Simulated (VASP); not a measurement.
# InGaO2 (P1) in VASP: relaxation of cell and atoms with PBE

Aim: the relaxation of cell and atoms of InGaO2 with PBE.

Program: VASP 6.6.1. These are calculated values, not measurements. Logs are shortened: lines on timing, memory, paths and dates and some standing lists are left out, and cuts for length are marked.

## 1. Starting point

The typed cell holds 8 atoms: a = 6.966 Å, b = 13.913 Å, c = 6.858 Å, α = 25.22°, β = 25.72°, γ = 25.43°.

The cell was built by a generator and needn't be a form met in nature.

## 2. Relaxation of cell and atoms, PBE

INCAR

```
SYSTEM = InGaO2
  PREC = Normal
  ENCUT = 520
  EDIFF = 1E-5
  ISMEAR = 0
  SIGMA = 0.15
  LREAL = Auto
  LASPH = .TRUE.
  NELM = 80
  ALGO = Fast
  ISIF = 3
  LWAVE = .FALSE.
  LCHARG = .FALSE.
  GGA = PE
  IBRION = 2
  NSW = 110
  EDIFFG = -0.03
  ISYM = 0
  KPAR = 8
```

KPOINTS

```
regular mesh
0
G
  9 5 9
  0 0 0
```

POSCAR

```
InGaO2
1.0
    1.5428707900      1.0273674400      6.7150995100
   -3.0436568300      1.9842730200     13.4298768100
   -0.0199897000     -1.6238873200      6.6625836800
In Ga O
2 2 4
Direct
    0.9996172400      0.9908946900      0.0225923200
    0.9847214800      0.5113176800      0.0033831800
    0.4892282300      0.2474624000      0.5155721600
    0.4752321500      0.7497927600      0.5217965200
    0.1274709700      0.0580930200      0.1119685500
    0.1290280700      0.5629027400      0.1017446400
    0.9136479400      0.4533530300      0.8388577500
    0.9046349900      0.9341212300      0.8929280300
```

Potentials or basis: VASP PAW PBE potentials, release 64 (In_d, Ga_d, O).

The run is started by

```bash
$ cat potpaw_PBE.64/In_d/POTCAR potpaw_PBE.64/Ga_d/POTCAR potpaw_PBE.64/O/POTCAR > POTCAR
$ mpirun -np 8 vasp_std > vasp.out
```

OUTCAR:

```text
SYSTEM = InGaO2
   PREC = Normal
   ENCUT = 520
   EDIFF = 1E-5
   ISMEAR = 0
   LREAL = Auto
   LASPH = .TRUE.
   NELM = 80
   ISIF = 3
   GGA = PE
   IBRION = 2
   NSW = 110
   EDIFFG = -0.03
   ISYM = 0

 ion  position               nearest neighbor table
   1  1.000  0.991  0.023-   8 2.26   5 2.36   2 2.93   2 2.98   2 3.11   2 3.15
   2  0.985  0.511  0.003-   6 2.32   7 2.35   1 2.93   1 2.98   1 3.11   1 3.15
   3  0.489  0.247  0.516-   7 1.98   5 1.99   6 2.00   5 2.06   8 2.09   7 2.24
   4  0.475  0.750  0.522-   6 1.93   5 1.96   8 2.01   7 2.01   6 2.08   8 2.17
   5  0.127  0.058  0.112-   4 1.96   3 1.99   3 2.06   1 2.36
   6  0.129  0.563  0.102-   4 1.93   3 2.00   4 2.08   2 2.32
   7  0.914  0.453  0.839-   3 1.98   4 2.01   3 2.24   2 2.35
   8  0.905  0.934  0.893-   4 2.01   3 2.09   4 2.17   1 2.26

IMPORTANT INFORMATION: All symmetrisations will be switched off!
NOSYMM: (Re-)initialisation of all symmetry stuff for point group C_1.

----------------------------------------------------------------------------------------

                                     Primitive cell

  volume of cell :     108.0591

  direct lattice vectors                    reciprocal lattice vectors
     1.542870790  1.027367440  6.715099510     0.324165119  0.185177914  0.046106442
    -3.043656830  1.984273020 13.429876810    -0.164257209  0.096370767  0.022995856
    -0.019989700 -1.623887320  6.662583680     0.004375637 -0.380893625  0.057268945

  length of vectors
     6.966239700 13.912684049  6.857654913     0.376164443  0.191824307  0.385199730

  position of ions in fractional coordinates (direct lattice)
     0.999617240  0.990894690  0.022592320
     0.984721480  0.511317680  0.003383180
     0.489228230  0.247462400  0.515572160
     0.475232150  0.749792760  0.521796520
     0.127470970  0.058093020  0.111968550
     0.129028070  0.562902740  0.101744640
     0.913647940  0.453353030  0.838857750
     0.904634990  0.934121230  0.892928030

  ion indices of the primitive-cell ions
   primitive index   ion index
                 1           1
                 2           2
                 3           3
                 4           4
                 5           5
                 6           6
                 7           7
                 8           8

----------------------------------------------------------------------------------------

 KPOINTS: regular mesh

Automatic generation of k-mesh.
 Grid dimensions read from file:
 generate k-points for:    9    5    9

[... 83 lines left out ...]
     AMIX_MAG =   1.60;   BMIX_MAG =  1.00
  volume/ion in A,a.u.               =      13.51        91.15
  Fermi-wavevector in a.u.,A,eV,Ry     =   1.455880  2.751214 28.838726  2.119587
  Thomas-Fermi vector in A             =   2.572863
   LORBIT       =      0    0 simple, 1 ext, 2 COOP (PROOUT), +10 PAW based schemes
   GGA     = PE    functional components
   LHFCALC =     F    Hartree Fock is set to
   AEXX    =    0.0000 exact exchange contribution
   IVDW    =     0    specifies the selected vdW correction
   LEPSILON=     F    determine dielectric tensor
   LRPA    =     F    only Hartree local field effects (RPA)
 conjugate gradient relaxation of ions
 non-spin polarized calculation
 RMM-DIIS sequential band-by-band and
 Gauss-broadening in eV      SIGMA  =   0.15
  energy-cutoff  :      520.00
  volume of cell :      108.06
 maximum number of plane-waves:      2927
   NGX = 25   NGY = 51   NGZ = 25

--------------------------------------- Ionic step        1  -------------------------------------------

 number of electron      76.0000034 magnetization

 Free energy of the ion-electron system (eV)
  ---------------------------------------------------
  ext. energy  EPLUGINS =         0.00000000
  ---------------------------------------------------
  free energy    TOTEN  =       -41.71721926 eV

  energy without entropy =      -41.71106932  energy(sigma->0) =      -41.71414429

------------------------ aborting loop because EDIFF is reached ----------------------------------------

  FORCE on cell =-STRESS in cart. coord.  units (eV):
  Direction    XX          YY          ZZ          XY          YZ          ZX
  --------------------------------------------------------------------------------------
  -------------------------------------------------------------------------------------
  Total       -1.2740049      1.1377117     -1.9719465     -1.2890281     -1.2869349     -0.3452929
  in kB      -18.8894934     16.8686933    -29.2377776    -19.1122415    -19.0812060     -5.1196098
  external PRESSURE =     -10.4195259 kB  Pullay stress =       0.0000000 kB
[... 107 lines left out ...]
  FREE ENERGIE OF THE ION-ELECTRON SYSTEM (eV)
  ---------------------------------------------------
  free  energy   TOTEN  =       -41.9760140791 eV

  energy  without entropy=      -41.9704976496  energy(sigma->0) =      -41.97325586

[... ionic steps 4 to 12 ...]

--------------------------------------- Ionic step       13  -------------------------------------------

 number of electron      75.9999965 magnetization

------------------------ aborting loop because EDIFF is reached ----------------------------------------
[... 79 lines left out ...]
--------------------------------------- Ionic step       15  -------------------------------------------

 number of electron      75.9999964 magnetization

 Free energy of the ion-electron system (eV)
  ---------------------------------------------------
  ext. energy  EPLUGINS =         0.00000000
  ---------------------------------------------------
  free energy    TOTEN  =       -42.04668965 eV

  energy without entropy =      -42.04144862  energy(sigma->0) =      -42.04406914

 E-fermi :   6.9628     XC(G=0): -11.2596

 val. band max:        6.9586003804   @ k =  -0.4444   0.2000  -0.0000
 cond. band min:       6.9644129093   @ k =   0.0000  -0.2000   0.4444
 fundamental gap:      0.0058125289
 Fermi energy:         6.9628297064

 k-point     1 :       0.0000    0.0000    0.0000
  band No.  band energies     occupation
      1     -13.2467      2.00000
      2     -11.8526      2.00000
      3     -11.8325      2.00000
      4     -11.4931      2.00000
      5      -8.2446      2.00000
      6      -8.0290      2.00000
[... 1141 lines left out ...]
     44      13.7065      0.00000
     45      14.0589      0.00000

 [... further k-points ...]
[... 5 lines left out ...]
  --------------------------------------------------------------------------------------
  -------------------------------------------------------------------------------------
  Total       -0.0459953      0.0252568      0.0152714     -0.0098204     -0.0110167      0.0080749
  in kB       -0.6948406      0.3815495      0.2307015     -0.1483540     -0.1664266      0.1219851
  external PRESSURE =      -0.0275299 kB  Pullay stress =       0.0000000 kB
[... 23 lines left out ...]
  FREE ENERGIE OF THE ION-ELECTRON SYSTEM (eV)
  ---------------------------------------------------
  free  energy   TOTEN  =       -42.0466896520 eV

  energy  without entropy=      -42.0414486181  energy(sigma->0) =      -42.04406914

 reached required accuracy - stopping structural energy minimisation
```

OSZICAR:

```text
N       E                     dE             d eps       ncg     rms          rms(c)
DAV:   1     0.986877019171E+03    0.98688E+03   -0.35703E+04 19064   0.278E+03
DAV:   2     0.155176901537E+03   -0.83170E+03   -0.80269E+03 19339   0.712E+02
DAV:   3    -0.320311891729E+02   -0.18721E+03   -0.18116E+03 20734   0.269E+02
[... 133 lines left out ...]
DAV:   1    -0.420465473551E+02   -0.17440E-03   -0.13192E-01 20612   0.214E+00    0.133E-01
RMM:   2    -0.420466501422E+02   -0.10279E-03   -0.38676E-03 23542   0.510E-01    0.596E-02
RMM:   3    -0.420466731801E+02   -0.23038E-04   -0.11300E-03 25628   0.259E-01    0.218E-02
RMM:   4    -0.420466864560E+02   -0.13276E-04   -0.26637E-04 24942   0.121E-01    0.170E-02
RMM:   5    -0.420466896520E+02   -0.31961E-05   -0.58617E-05 16625   0.570E-02
  15 F= -.42046690E+02 E0= -.42044069E+02  d E =-.316086E-03
```

Run time: 1.8 h. Hardware: 8 MPI ranks of Intel Xeon Platinum 8375C at 2.90GHz (Ice Lake), shared host; peak memory 0.8 GiB.

Results:

```
Free energy                            : -42.0467 eV
Relaxed volume                         : 13.26 Å³/atom
Relaxed cell                           : a = 6.852 Å, b = 13.708 Å, c = 6.852 Å, α = 25.63°, β = 25.63°, γ = 25.65°
Space group after relaxing (to 0.05 Å) : C2 (No. 5)
Energy gained by relaxing              : 41.2 meV/atom
Ionic steps                            : 15
Pressure after relaxing                : 0.0 GPa
Largest force after relaxing           : 0.013 eV/Å
Band gap on the k mesh                 : none (metal or under the smearing width)
```

Forces on the atoms (eV/Å):
```
In   0.003  0.006 -0.011
In   0.005  0.008 -0.003
Ga   0.003 -0.004  0.002
Ga  -0.003 -0.005  0.011
O    0.003 -0.004  0.005
O    0.002 -0.007 -0.010
O   -0.012  0.002  0.004
O   -0.001  0.005  0.002
```

The path:
```
step  energy change (eV)  largest force (eV/Å)  pressure (GPa)  volume (Å³)
   1              0.0000                1.6107           -1.04       108.06
   2             -0.2556                0.6433           -0.79       106.67
   3             -0.2588                0.6162           -0.33       106.47
   4             -0.3156                0.2127            0.49       105.73
   5             -0.3185                0.1706            0.59       105.54
   6             -0.3264                0.1071           -0.27       106.30
   7             -0.3265                0.1043           -0.57       106.40
   8             -0.3286                0.0688            0.12       105.94
   9             -0.3286                0.0686            0.01       106.01
  10             -0.3286                0.0678            0.21       105.99
  11             -0.3286                0.0694            0.18       106.00
  12             -0.3292                0.0475            0.00       106.11
  13             -0.3292                0.0404            0.01       106.11
  14             -0.3292                0.0414           -0.06       106.11
  15             -0.3295                0.0126            0.00       106.06
```

Final structure:
```yaml
crystal:
  lattice:
    - [1.51805, 0.87966, 6.62335]
    - [-3.04773, 1.75961, 13.24862]
    - [-0.00215, -1.75206, 6.62386]
  atoms:
    - { symbol: In, position: [0.99608, 0.00109, 0.00782] }
    - { symbol: In, position: [0.99648, 0.50111, 0.00752] }
    - { symbol: Ga, position: [0.50570, 0.25103, 0.49836] }
    - { symbol: Ga, position: [0.50531, 0.75107, 0.49841] }
    - { symbol: O, position: [0.11975, 0.05874, 0.11425] }
    - { symbol: O, position: [0.12032, 0.55879, 0.11385] }
    - { symbol: O, position: [0.89044, 0.44296, 0.88404] }
    - { symbol: O, position: [0.88950, 0.94314, 0.88458] }
```
